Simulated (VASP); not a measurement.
# Zn3CdS4 (P3m1) in VASP: notebook

The runs below take Zn3CdS4 through single point, with PBE.

Everything below comes from runs of VASP 6.6.1. Logs are shortened: lines on timing, memory, paths and dates and some standing lists are left out, and cuts for length are marked.

## 1. The cell of the first run

It takes space group P3m1 (No. 156, trigonal). The conventional cell has a = 4.002 Å, b = 4.002 Å, c = 13.183 Å, α = 90.00°, β = 90.00°, γ = 120.00°. Zn (site symmetry 3m) has 4 S at 2.40 to 2.44 Å within 3.2 Å. Zn (site symmetry 3m) has 4 S at 2.40 to 2.44 Å within 3.2 Å. Within 3.2 Å of Zn (site symmetry 3m) lie 4 S at 2.40 to 2.43 Å. Within 3.4 Å of Cd (site symmetry 3m) lie 4 S at 2.54 to 2.61 Å. S (site symmetry 3m) has 3 Zn at 2.44 Å and 1 Cd at 2.61 Å within 3.2 Å. S (site symmetry 3m) has 4 Zn at 2.40 to 2.43 Å within 3.2 Å. S (site symmetry 3m) has 4 Zn at 2.40 to 2.44 Å within 3.2 Å. Within 3.2 Å of S (site symmetry 3m) lie 1 Zn at 2.40 Å and 3 Cd at 2.54 Å.

## 2. Single point, PBE (22.85 Å³/atom)

INCAR reads:

```
PREC = Accurate
ENCUT = 500
EDIFF = 1E-6
ISMEAR = 0
SIGMA = 0.02
LREAL = F
LASPH = T
NELM = 120
ALGO = Normal
ISIF = 2
LWAVE = F
LCHARG = F
GGA = PE
NBANDS = 46
GGA_COMPAT = F
```

KPOINTS reads:

```
regular mesh
0
Gamma
  12 12 2
```

POSCAR reads:

```
Zn3CdS4
1.0
    4.0018918296      0.0000000295      0.0000000000
   -2.0009459404      3.4657399729      0.0000000000
    0.0000000000      0.0000000000     13.1826580253
Zn Cd S
3 1 4
Direct
    0.3333333333      0.6666666667      0.5027656568
    0.6666666667      0.3333333333      0.2617770318
    0.6666666667      0.3333333333      0.7433179755
    0.3333333333      0.6666666667      0.0050167695
    0.3333333333      0.6666666667      0.2028167523
    0.3333333333      0.6666666667      0.6851565002
    0.6666666667      0.3333333333      0.4441476359
    0.6666666667      0.3333333333      0.9250006779
```

Potentials or basis: VASP PAW PBE potentials, release 64 (Zn, Cd, S).

Command:

```sh
$ cat potpaw_PBE.64/Zn/POTCAR potpaw_PBE.64/Cd/POTCAR potpaw_PBE.64/S/POTCAR > POTCAR
$ mpirun -np 1 vasp_std > vasp.out
```

OUTCAR:

```text
PREC = Accurate
   ENCUT = 500
   EDIFF = 1E-6
   ISMEAR = 0
   LREAL = F
   LASPH = T
   NELM = 120
   ISIF = 2
   GGA = PE

 ion  position               nearest neighbor table
   1  0.333  0.667  0.503-   6 2.40   7 2.44   7 2.44   7 2.44
   2  0.667  0.333  0.262-   7 2.40   5 2.44   5 2.44   5 2.44
   3  0.667  0.333  0.743-   8 2.40   6 2.43   6 2.43   6 2.43
   4  0.333  0.667  0.005-   8 2.54   8 2.54   8 2.54   5 2.61
   5  0.333  0.667  0.203-   2 2.44   2 2.44   2 2.44   4 2.61
   6  0.333  0.667  0.685-   1 2.40   3 2.43   3 2.43   3 2.43
   7  0.667  0.333  0.444-   2 2.40   1 2.44   1 2.44   1 2.44
   8  0.667  0.333  0.925-   3 2.40   4 2.54   4 2.54   4 2.54

  LATTYP: Found a hexagonal cell.
 ALAT       =     4.0018918296
 C/A-ratio  =     3.2941065343

  Lattice vectors:

 A1 = (   4.0018918296,   0.0000000295,   0.0000000000)
 A2 = (  -2.0009459404,   3.4657399729,   0.0000000000)
 A3 = (   0.0000000000,   0.0000000000,  13.1826580253)

Analysis of symmetry for initial positions (statically):
=====================================================================
 Subroutine PRICEL returns:
 Original cell was already a primitive cell.

 Routine SETGRP: Setting up the symmetry group for a
 hexagonal supercell.

 Subroutine GETGRP returns: Found  6 space group operations
 (whereof  6 operations were pure point group operations)
 out of a pool of 24 trial point group operations.

The static configuration has the point symmetry C_3v.

Analysis of symmetry for dynamics (positions and initial velocities):
=====================================================================
 Subroutine PRICEL returns:
 Original cell was already a primitive cell.

 Routine SETGRP: Setting up the symmetry group for a
 hexagonal supercell.

 Subroutine GETGRP returns: Found  6 space group operations
 (whereof  6 operations were pure point group operations)
 out of a pool of 24 trial point group operations.

The dynamic configuration has the point symmetry C_3v.

 Subroutine INISYM returns: Found  6 space group operations
 (whereof  6 operations are pure point group operations),
 and found     1 'primitive' translations

----------------------------------------------------------------------------------------

                                     Primitive cell

  volume of cell :     182.8371

[... 104 lines left out ...]
   IBRION =     -1    ionic relax: 0-MD 1-quasi-New 2-CG
   NFREE  =      0    steps in history (QN), initial steepest desc. (CG)
   ISIF   =      2    stress and relaxation
   ISYM   =      2    0-nonsym 1-usesym 2-fastsym
   POTIM  = 0.5000    time-step for ionic-motion
   TEBEG  =    0.0;   TEEND  =   0.0 temperature during run
   PSTRESS=    0.0 pullay stress
   NELECT =      72.0000    total number of electrons
   NUPDOWN=      -1.0000    fix difference up-down
   EMIN   =  10.00;   EMAX   =-10.00  energy-range for DOS
   EFERMI =   0.00;   METHOD = LEGACY
   ISMEAR =     0;   SIGMA  =   0.02  broadening in eV -4-tet -1-fermi 0-gaus
   EFERMI_NEDOS =   21; number of points for ismear=-14 and -15
   IALGO  =     38    algorithm
   IMIX   =      4    mixing-type and parameters
     AMIX     =   0.40;   BMIX     =  1.00
     AMIX_MAG =   1.60;   BMIX_MAG =  1.00
  volume/ion in A,a.u.               =      22.85       154.23
  Fermi-wavevector in a.u.,A,eV,Ry     =   1.199953  2.267582 19.590854  1.439887
  Thomas-Fermi vector in A             =   2.335802
   LORBIT       =      0    0 simple, 1 ext, 2 COOP (PROOUT), +10 PAW based schemes
   GGA     = PE    functional components
   LHFCALC =     F    Hartree Fock is set to
   AEXX    =    0.0000 exact exchange contribution
   IVDW    =     0    specifies the selected vdW correction
   LEPSILON=     F    determine dielectric tensor
   LRPA    =     F    only Hartree local field effects (RPA)
 non-spin polarized calculation
 Gauss-broadening in eV      SIGMA  =   0.02
  energy-cutoff  :      500.00
  volume of cell :      182.84
 maximum number of plane-waves:      4716
 NGX is ok and might be reduce to    30
   NGX = 15   NGY = 15   NGZ = 49

 number of electron      72.0000029 magnetization

 Free energy of the ion-electron system (eV)
  ---------------------------------------------------
  ext. energy  EPLUGINS =         0.00000000
  ---------------------------------------------------
  free energy    TOTEN  =       -26.40497144 eV

  energy without entropy =      -26.40497144  energy(sigma->0) =      -26.40497144

 E-fermi :   1.4140     XC(G=0):  -9.1014

 val. band max:        1.2760631978   @ k =   0.0000   0.0000   0.0000
 cond. band min:       2.6383880997   @ k =   0.0000   0.0000   0.0000
 fundamental gap:      1.3623249019
 Fermi energy:         1.4139860878

 k-point     1 :       0.0000    0.0000    0.0000
  band No.  band energies     occupation
      1     -11.2787      2.00000
      2     -10.9882      2.00000
      3     -10.8354      2.00000
      4     -10.5447      2.00000
      5      -6.3046      2.00000
      6      -6.3046      2.00000
[... 1165 lines left out ...]
     45       8.4719      0.00000
     46       8.5918      0.00000

 [... further k-points ...]

------------------------ aborting loop because EDIFF is reached ----------------------------------------

  FORCE on cell =-STRESS in cart. coord.  units (eV):
  Direction    XX          YY          ZZ          XY          YZ          ZX
  --------------------------------------------------------------------------------------
  -------------------------------------------------------------------------------------
  Total       -3.5018405     -3.5018405     -3.5734274      0.0000000      0.0000000      0.0000000
  in kB      -30.6861661    -30.6861661    -31.3134729      0.0000000      0.0000000      0.0000000
  external PRESSURE =     -30.8952684 kB  Pullay stress =       0.0000000 kB

 VOLUME and BASIS-vectors are now :
 -----------------------------------------------------------------------------
  energy-cutoff  :      500.00
  volume of cell :      182.84
      direct lattice vectors                 reciprocal lattice vectors
     4.001891830  0.000000029  0.000000000     0.249881815  0.144269336  0.000000000
    -2.000945940  3.465739973  0.000000000    -0.000000002  0.288538668  0.000000000
     0.000000000  0.000000000 13.182658025     0.000000000  0.000000000  0.075857236

 POSITION                                       TOTAL-FORCE (eV/Angst)
 -----------------------------------------------------------------------------------
     -0.00000      2.31049      6.62779        -0.000000     -0.000000      0.005848
      2.00095      1.15525      3.45092        -0.000000      0.000000      0.009576
      2.00095      1.15525      9.79891        -0.000000     -0.000000      0.002624
     -0.00000      2.31049      0.06613        -0.000000     -0.000000      0.010426
     -0.00000      2.31049      2.67366         0.000000     -0.000000      0.014261
     -0.00000      2.31049      9.03218         0.000000      0.000000     -0.007865
      2.00095      1.15525      5.85505         0.000000     -0.000000     -0.006805
      2.00095      1.15525     12.19397        -0.000000     -0.000000     -0.028065
 -----------------------------------------------------------------------------------
    total drift:                               -0.000001     -0.000002     -0.000756

  FREE ENERGIE OF THE ION-ELECTRON SYSTEM (eV)
  ---------------------------------------------------
  free  energy   TOTEN  =       -26.4049714379 eV

  energy  without entropy=      -26.4049714379  energy(sigma->0) =      -26.40497144
```

OSZICAR:

```text
N       E                     dE             d eps       ncg     rms          rms(c)
DAV:   1     0.594812231048E+03    0.59481E+03   -0.32007E+04  3496   0.168E+03
DAV:   2     0.485875942043E+02   -0.54622E+03   -0.52493E+03  3504   0.413E+02
DAV:   3    -0.249312643220E+02   -0.73519E+02   -0.72459E+02  3894   0.144E+02
DAV:   4    -0.282423208375E+02   -0.33111E+01   -0.32961E+01  4220   0.307E+01
DAV:   5    -0.282930779862E+02   -0.50757E-01   -0.50735E-01  4100   0.387E+00    0.125E+01
DAV:   6    -0.263725539679E+02    0.19205E+01   -0.37906E+00  5198   0.356E+01    0.979E+00
DAV:   7    -0.264499232467E+02   -0.77369E-01   -0.35765E+00  3912   0.800E+00    0.432E+00
DAV:   8    -0.264037569501E+02    0.46166E-01   -0.36788E-01  4444   0.490E+00    0.839E-01
DAV:   9    -0.264037053079E+02    0.51642E-04   -0.38984E-02  4242   0.232E+00    0.240E-01
DAV:  10    -0.264043860603E+02   -0.68075E-03   -0.36008E-03  4656   0.518E-01    0.177E-01
DAV:  11    -0.264047715428E+02   -0.38548E-03   -0.39028E-04  3960   0.343E-01    0.946E-02
DAV:  12    -0.264049661993E+02   -0.19466E-03   -0.30928E-04  3892   0.197E-01    0.204E-02
DAV:  13    -0.264049650430E+02    0.11563E-05   -0.40878E-05  4474   0.571E-02    0.122E-02
DAV:  14    -0.264049705698E+02   -0.55268E-05   -0.94069E-06  3886   0.270E-02    0.688E-03
DAV:  15    -0.264049714379E+02   -0.86818E-06   -0.15125E-06  3006   0.121E-02
   1 F= -.26404971E+02 E0= -.26404971E+02  d E =-.173940E-24
```

stdout:

```text
POSCAR found type information on POSCAR ZnCdS
 POSCAR found :  3 types and       8 ions
 scaLAPACK will be used
 LDA part: xc-table for (Slater+PW92), standard interpolation
 POSCAR, INCAR and KPOINTS ok, starting setup
 FFT: planning ... GRIDC
 FFT: planning ... GRID_SOFT
 FFT: planning ... GRID
 WAVECAR not read
 entering main loop
```

Wall time 6.8 min (1 thread of Oxide Virtual Turin-like, shared host); peak memory 0.4 GiB.

Results:

```yaml
Free_energy: -26.4050 eV
Pressure: -3.1 GPa
Largest_force: 0.028 eV/Å
Band_gap_on_the_k_mesh: 1.36 eV
```

Forces on the atoms (eV/Å):
```
Zn   0.000  0.000  0.006
Zn   0.000  0.000  0.010
Zn   0.000  0.000  0.003
Cd   0.000  0.000  0.010
S    0.000  0.000  0.014
S    0.000  0.000 -0.008
S    0.000  0.000 -0.007
S    0.000  0.000 -0.028
```

Caveat: the cell stands under tension. A k mesh can miss the band edges.

## 3. Single point, PBE (23.72 Å³/atom)

This run uses another cell than the first one, of 23.72 Å³/atom.

INCAR reads:

```
SYSTEM = Zn3CdS4
ALGO     = Normal         ! electronic algorithm
EDIFF    = 1E-6           ! SCF threshold, eV
ENCUT    = 500            ! plane-wave cutoff, eV
GGA      = PE             ! functional
GGA_COMPAT= .FALSE.      
ISIF     = 2              ! what is computed and relaxed
ISMEAR   = 0              ! smearing method
LASPH    = .TRUE.         ! aspherical terms in the spheres
LCHARG   = .FALSE.        ! write CHGCAR
LREAL    = .FALSE.        ! projectors in reciprocal space
LWAVE    = .FALSE.        ! write WAVECAR
NBANDS   = 46             ! bands
NELM     = 120            ! most SCF steps
PREC     = Accurate       ! precision mode
SIGMA    = 0.02           ! smearing width, eV
```

KPOINTS reads:

```
k-points
0
G
  12 12 2
  0 0 0
```

POSCAR reads:

```
Zn3CdS4
1.0
    4.0551022417      0.0000000299      0.0000000000
   -2.0275511468      3.5118215413      0.0000000000
    0.0000000000      0.0000000000     13.3234556279
Zn Cd S
3 1 4
Direct
    0.3333333333      0.6666666667      0.5028566731
    0.6666666667      0.3333333333      0.2617990396
    0.6666666667      0.3333333333      0.7436184414
    0.3333333333      0.6666666667      0.0040643847
    0.3333333333      0.6666666667      0.2026796370
    0.3333333333      0.6666666667      0.6853045042
    0.6666666667      0.3333333333      0.4442083434
    0.6666666667      0.3333333333      0.9254679765
```

Potentials or basis: VASP PAW PBE potentials, release 64 (Zn, Cd, S).

Command:

```sh
$ cat potpaw_PBE.64/Zn/POTCAR potpaw_PBE.64/Cd/POTCAR potpaw_PBE.64/S/POTCAR > POTCAR
$ mpirun -np 1 vasp_std > vasp.out
```

Wall time 9.6 min (1 thread of Oxide Virtual Turin-like, shared host); peak memory 0.4 GiB.

Results (log left out):

| Quantity | Value |
| --- | --- |
| Free energy | -26.2356 eV |
| Pressure | -4.8 GPa |
| Largest force | 0.026 eV/Å |
| Band gap on the k mesh | 1.26 eV |

Forces on the atoms (eV/Å):
```
Zn   0.000  0.000  0.006
Zn   0.000  0.000  0.005
Zn   0.000  0.000  0.004
Cd   0.000  0.000  0.016
S    0.000  0.000  0.006
S    0.000  0.000 -0.005
S    0.000  0.000 -0.006
S    0.000  0.000 -0.026
```

Levels at points of the mesh, in eV from the valence-band top:
| k point | band 32 | band 33 | band 34 | band 35 | band 36 | band 37 | band 38 | band 39 | band 40 | band 41 |
| --- | --- | --- | --- | --- | --- | --- | --- | --- | --- | --- |
| (0.00, 0.00, 0.00) | -0.38 | -0.38 | -0.18 | 0.00 | 0.00 | 1.26 | 2.57 | 2.75 | 3.15 | 5.74 |
| (0.50, 0.00, 0.00) | -1.43 | -1.36 | -1.32 | -1.21 | -0.69 | 3.22 | 3.34 | 3.60 | 3.70 | 4.83 |
| (0.00, 0.00, 0.50) | -0.65 | -0.29 | -0.29 | -0.03 | -0.03 | 2.10 | 2.21 | 2.58 | 3.05 | 5.79 |
| (0.50, 0.00, 0.50) | -1.60 | -1.20 | -1.15 | -1.01 | -0.77 | 3.11 | 3.24 | 3.51 | 3.86 | 5.13 |

Caveat: the cell stands under tension.
